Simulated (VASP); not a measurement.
A 63-atom supercell of PbTe (rock salt) holds Te vacancy in charge state +1. It is relaxed twice, with the total moment held at 1 and at 3 μB. All values below come from PBE GGA, VASP's PBE PAW potentials (set 64) (plane waves; VASP). Run with PREC = Normal, LREAL = Auto, ISYM = 0, NELECT = 313.0, EDIFF = 1E-5, 400 eV cut-off, 1×1×1 Γ-centred mesh, Gaussian smearing of 0.050 eV, potentials Te Pb.

The cell is charged, with a uniform compensating background. The supercell is sampled at Γ alone, which is coarse: total energies, pressure and levels can be off, energies of defects by several tenths of an eV.

Q: Which spin state lies lower, and by how much?

A: The state with 1 μB lies lower, by 0.73 eV.

The cell is a supercell with a defect, built from PbTe (rock salt).
